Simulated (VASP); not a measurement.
# NaLaS2 (CuAu-ordered zincblende type (invented)) (P-4m2) in VASP: single point with PBEsol

Aim: the single point of NaLaS2 (CuAu-ordered zincblende type (invented)) with PBEsol.

All numbers are computed with VASP 6.6.1; they aren't measurements. Logs are shortened: lines on timing, memory, paths and dates and some standing lists are left out, and cuts for length are marked.

**1. The cell of the first run**

The structure is tetragonal, space group P-4m2 (No. 115). Conventional cell: a = 5.009 Å, b = 5.009 Å, c = 3.953 Å, α = 90.00°, β = 90.00°, γ = 90.00°. Within 3.4 Å of Na (site symmetry -4m2) lie 4 S at 2.61 Å. Within 3.7 Å of La (site symmetry -4m2) lie 8 S at 2.79 to 3.69 Å. Within 3.4 Å of S (site symmetry 2mm) lie 2 Na at 2.61 Å and 2 La at 2.79 Å.

**2. Single point, PBEsol**

INCAR

```
SYSTEM = NaLaS2
ALGO = Normal ; EDIFF = 1E-6
ENCUT = 520 ; GGA = PS
ISIF = 2 ; ISMEAR = 0
LASPH = .True. ; LCHARG = .False.
LREAL = .False. ; LWAVE = .False.
NBANDS = 23 ; NELM = 100
PREC = Accurate ; SIGMA = 0.01
```

KPOINTS

```
k-points
0
Gamma
  6 6 8
  0 0 0
```

POSCAR

```
NaLaS2
1.0
    5.0085186392      0.0000000000      0.0000000000
    0.0000000000      5.0085186392      0.0000000000
    0.0000000000      0.0000000000      3.9526886616
Na La S
1 1 2
Direct
    0.0000000000      0.0000000000      0.0000000000
    0.5000000000      0.5000000000      0.5000000000
    0.0000000000      0.5000000000      0.1861289752
    0.5000000000      0.0000000000      0.8138710248
```

Potentials or basis: VASP PAW PBE potentials, release 64 (Na_pv, La, S).

On the command line:

```console
$ cat potpaw_PBE.64/Na_pv/POTCAR potpaw_PBE.64/La/POTCAR potpaw_PBE.64/S/POTCAR > POTCAR
$ mpirun -np 1 vasp_std > vasp.out
```

OUTCAR:

```text
SYSTEM = NaLaS2
   EDIFF = 1E-6
   ENCUT = 520
   GGA = PS
   ISIF = 2
   ISMEAR = 0
   LASPH = .True.
   LREAL = .False.
   NELM = 100
   PREC = Accurate

 ion  position               nearest neighbor table
   1  0.000  0.000  0.000-   3 2.61   4 2.61   3 2.61   4 2.61
   2  0.500  0.500  0.500-   3 2.79   4 2.79   4 2.79   3 2.79
   3  0.000  0.500  0.186-   1 2.61   1 2.61   2 2.79   2 2.79
   4  0.500  0.000  0.814-   1 2.61   1 2.61   2 2.79   2 2.79

  LATTYP: Found a simple tetragonal cell.
 ALAT       =     5.0085186392
 C/A-ratio  =     0.7891931620

  Lattice vectors:

 A1 = (   5.0085186392,   0.0000000000,   0.0000000000)
 A2 = (   0.0000000000,   5.0085186392,   0.0000000000)
 A3 = (   0.0000000000,   0.0000000000,   3.9526886616)

Analysis of symmetry for initial positions (statically):
=====================================================================
 Subroutine PRICEL returns:
 Original cell was already a primitive cell.

 Routine SETGRP: Setting up the symmetry group for a
 simple tetragonal supercell.

 Subroutine GETGRP returns: Found  8 space group operations
 (whereof  8 operations were pure point group operations)
 out of a pool of 16 trial point group operations.

The static configuration has the point symmetry D_2d.

Analysis of symmetry for dynamics (positions and initial velocities):
=====================================================================
 Subroutine PRICEL returns:
 Original cell was already a primitive cell.

 Routine SETGRP: Setting up the symmetry group for a
 simple tetragonal supercell.

 Subroutine GETGRP returns: Found  8 space group operations
 (whereof  8 operations were pure point group operations)
 out of a pool of 16 trial point group operations.

The dynamic configuration has the point symmetry D_2d.

 Subroutine INISYM returns: Found  8 space group operations
 (whereof  8 operations are pure point group operations),
 and found     1 'primitive' translations

----------------------------------------------------------------------------------------

                                     Primitive cell

  volume of cell :      99.1542

  direct lattice vectors                    reciprocal lattice vectors
     5.008518639  0.000000000  0.000000000     0.199659834  0.000000000  0.000000000
     0.000000000  5.008518639  0.000000000     0.000000000  0.199659834  0.000000000
     0.000000000  0.000000000  3.952688662     0.000000000  0.000000000  0.252992352

  length of vectors
     5.008518639  5.008518639  3.952688662     0.199659834  0.199659834  0.252992352

  position of ions in fractional coordinates (direct lattice)
     0.000000000  0.000000000  0.000000000
     0.500000000  0.500000000  0.500000000
     0.000000000  0.500000000  0.186128975
     0.500000000  0.000000000  0.813871025

  ion indices of the primitive-cell ions
   primitive index   ion index
                 1           1
                 2           2
                 3           3
                 4           4

----------------------------------------------------------------------------------------

 KPOINTS: k-points

Automatic generation of k-mesh.
 Grid dimensions read from file:
 generate k-points for:    6    6    8

 Generating k-lattice:

  Cartesian coordinates                     Fractional coordinates (reciprocal lattice)
     0.033276639  0.000000000  0.000000000     0.166666667  0.000000000  0.000000000
     0.000000000  0.033276639  0.000000000     0.000000000  0.166666667  0.000000000
     0.000000000  0.000000000  0.031624044     0.000000000  0.000000000  0.125000000

  Length of vectors
     0.033276639  0.033276639  0.031624044

  Shift w.r.t. Gamma in fractional coordinates (k-lattice)
     0.000000000  0.000000000  0.000000000

 Subroutine IBZKPT returns following result:
 ===========================================

 Found     50 irreducible k-points:

 Following reciprocal coordinates:
            Coordinates               Weight
  0.000000  0.000000  0.000000      1.000000
  0.166667  0.000000  0.000000      4.000000
  0.333333  0.000000  0.000000      4.000000
  0.500000  0.000000  0.000000      2.000000
  0.166667  0.166667  0.000000      4.000000
  0.333333  0.166667  0.000000      8.000000
[... 16 lines left out ...]
  0.333333  0.000000  0.250000      8.000000
  0.500000  0.000000  0.250000      4.000000
 [... further k-points ...]
   k-points           NKPTS =     50   k-points in BZ     NKDIM =     50   number of bands    NBANDS=     23
   number of dos      NEDOS =    301   number of ions     NIONS =      4
   total plane-waves  NPLWV =  48000
   dimension x,y,z NGX =    40 NGY =   40 NGZ =   30
   dimension x,y,z NGXF=    80 NGYF=   80 NGZF=   60
   ions per type =               1   1   2
   NGX,Y,Z   is equivalent  to a cutoff of  13.28, 13.28, 12.62 a.u.
   NGXF,Y,Z  is equivalent  to a cutoff of  26.55, 26.55, 25.24 a.u.
 SYSTEM =  NaLaS2
   PREC   = accura    normal or accurate (medium, high low for compatibility)
   ISTART =      0    job   : 0-new  1-cont  2-samecut
   ICHARG =      2    charge: 1-file 2-atom 10-const
   ISPIN  =      1    spin polarized calculation?
   LNONCOLLINEAR =      F non collinear calculations
   LSORBIT =      F    spin-orbit coupling
   LASPH  =      T    aspherical Exc in radial PAW
   ENCUT  =  520.0 eV  38.22 Ry    6.18 a.u.   9.31  9.31  7.35*2*pi/ulx,y,z
   NELM   =    100;   NELMIN=  2; NELMDL= -5     # of ELM steps
   EDIFF  = 0.1E-05   stopping-criterion for ELM
   LREAL  =      F    real-space projection
   EDIFFG = 0.1E-04   stopping-criterion for IOM
   NSW    =      0    number of steps for IOM
   IBRION =     -1    ionic relax: 0-MD 1-quasi-New 2-CG
   NFREE  =      0    steps in history (QN), initial steepest desc. (CG)
   ISIF   =      2    stress and relaxation
   ISYM   =      2    0-nonsym 1-usesym 2-fastsym
   POTIM  = 0.5000    time-step for ionic-motion
   TEBEG  =    0.0;   TEEND  =   0.0 temperature during run
   PSTRESS=    0.0 pullay stress
   NELECT =      30.0000    total number of electrons
   NUPDOWN=      -1.0000    fix difference up-down
   EMIN   =  10.00;   EMAX   =-10.00  energy-range for DOS
   EFERMI =   0.00;   METHOD = LEGACY
   ISMEAR =     0;   SIGMA  =   0.01  broadening in eV -4-tet -1-fermi 0-gaus
   EFERMI_NEDOS =   21; number of points for ismear=-14 and -15
   IALGO  =     38    algorithm
   IMIX   =      4    mixing-type and parameters
     AMIX     =   0.40;   BMIX     =  1.00
     AMIX_MAG =   1.60;   BMIX_MAG =  1.00
  volume/ion in A,a.u.               =      24.79       167.28
  Fermi-wavevector in a.u.,A,eV,Ry     =   1.099035  2.076875 16.434176  1.207878
  Thomas-Fermi vector in A             =   2.235423
   LORBIT       =      0    0 simple, 1 ext, 2 COOP (PROOUT), +10 PAW based schemes
   GGA     = PS    functional components
   LHFCALC =     F    Hartree Fock is set to
   AEXX    =    0.0000 exact exchange contribution
   IVDW    =     0    specifies the selected vdW correction
   LEPSILON=     F    determine dielectric tensor
   LRPA    =     F    only Hartree local field effects (RPA)
 non-spin polarized calculation
 Gauss-broadening in eV      SIGMA  =   0.01
  energy-cutoff  :      520.00
  volume of cell :       99.15
 maximum number of plane-waves:      2702
 NGX is ok and might be reduce to    40
   NGX = 19   NGY = 19   NGZ = 15

 number of electron      29.9999992 magnetization

 Free energy of the ion-electron system (eV)
  ---------------------------------------------------
  ext. energy  EPLUGINS =         0.00000000
  ---------------------------------------------------
  free energy    TOTEN  =       -21.98227189 eV

  energy without entropy =      -21.98227189  energy(sigma->0) =      -21.98227189

 E-fermi :   3.6567     XC(G=0):  -9.1737

 val. band max:        3.5892430242   @ k =   0.3333   0.3333   0.0000
 cond. band min:       5.5784751920   @ k =   0.5000   0.5000   0.0000
 fundamental gap:      1.9892321677
 Fermi energy:         3.6567317911

 k-point     1 :       0.0000    0.0000    0.0000
  band No.  band energies     occupation
      1     -27.9302      2.00000
      2     -18.1705      2.00000
      3     -18.1422      2.00000
      4     -18.1422      2.00000
      5     -11.6996      2.00000
      6     -11.6996      2.00000
[... 15 lines left out ...]
     22       6.9685      0.00000
     23       7.1400      0.00000

 k-point     2 :       0.1667    0.0000    0.0000
  band No.  band energies     occupation
      1     -27.9293      2.00000
      2     -18.1704      2.00000
      3     -18.1436      2.00000
      4     -18.1421      2.00000
      5     -11.7844      2.00000
      6     -11.6980      2.00000
[... 15 lines left out ...]
     22       6.9659      0.00000
     23       7.1326      0.00000

 k-point     3 :       0.3333    0.0000    0.0000
  band No.  band energies     occupation
      1     -27.9277      2.00000
      2     -18.1702      2.00000
      3     -18.1463      2.00000
      4     -18.1420      2.00000
      5     -11.9262      2.00000
      6     -11.6949      2.00000
[... 15 lines left out ...]
     22       7.0170      0.00000
     23       7.1098      0.00000
[... 495 lines left out ...]
 k-point    23 :       0.3333    0.0000    0.2500
  band No.  band energies     occupation
      1     -27.9096      2.00000
      2     -18.1760      2.00000
      3     -18.1457      2.00000
      4     -18.1413      2.00000
      5     -11.8935      2.00000
      6     -11.8106      2.00000
[... 15 lines left out ...]
     22       7.0648      0.00000
     23       7.4721      0.00000

 k-point    24 :       0.5000    0.0000    0.2500
  band No.  band energies     occupation
      1     -27.9088      2.00000
      2     -18.1759      2.00000
      3     -18.1471      2.00000
      4     -18.1412      2.00000
      5     -11.9194      2.00000
      6     -11.8325      2.00000
[... 15 lines left out ...]
     22       7.0468      0.00000
     23       7.3241      0.00000

 [... further k-points ...]

------------------------ aborting loop because EDIFF is reached ----------------------------------------

  FORCE on cell =-STRESS in cart. coord.  units (eV):
  Direction    XX          YY          ZZ          XY          YZ          ZX
  --------------------------------------------------------------------------------------
  -------------------------------------------------------------------------------------
  Total        0.0168243      0.0168243     -0.0085971      0.0000000      0.0000000     -0.0000000
  in kB        0.2718549      0.2718549     -0.1389151      0.0000000      0.0000000     -0.0000000
  external PRESSURE =       0.1349316 kB  Pullay stress =       0.0000000 kB

 VOLUME and BASIS-vectors are now :
 -----------------------------------------------------------------------------
  energy-cutoff  :      520.00
  volume of cell :       99.15
      direct lattice vectors                 reciprocal lattice vectors
     5.008518639  0.000000000  0.000000000     0.199659834  0.000000000  0.000000000
     0.000000000  5.008518639  0.000000000     0.000000000  0.199659834  0.000000000
     0.000000000  0.000000000  3.952688662     0.000000000  0.000000000  0.252992352

 POSITION                                       TOTAL-FORCE (eV/Angst)
 -----------------------------------------------------------------------------------
      0.00000      0.00000      0.00000         0.000000     -0.000000      0.000000
      2.50426      2.50426      1.97634        -0.000000      0.000000      0.000000
      0.00000      2.50426      0.73571         0.000000     -0.000000      0.007402
      2.50426      0.00000      3.21698         0.000000     -0.000000     -0.007402
 -----------------------------------------------------------------------------------
    total drift:                                0.000000      0.000000     -0.000000

  FREE ENERGIE OF THE ION-ELECTRON SYSTEM (eV)
  ---------------------------------------------------
  free  energy   TOTEN  =       -21.9822718882 eV

  energy  without entropy=      -21.9822718882  energy(sigma->0) =      -21.98227189
```

Wall time 1.9 min (1 thread of Intel Xeon Platinum 8488C (Sapphire Rapids), shared host); peak memory 0.3 GiB.

What came out:

* Free energy: -21.9823 eV
* Pressure: 0.0 GPa
* Largest force: 0.007 eV/Å
* Band gap on the k mesh: 1.99 eV (least direct gap 2.02 eV)

Forces in eV/Å, atoms in the order of the input:
```
Na   0.000  0.000  0.000
La   0.000  0.000  0.000
S    0.000  0.000  0.007
S    0.000  0.000 -0.007
```

Caveat: the PAW data sets were made with another functional, which shifts forces and pressure a little; spin-orbit coupling is left out, which moves the levels of the heavy elements. A k mesh can miss the band edges.
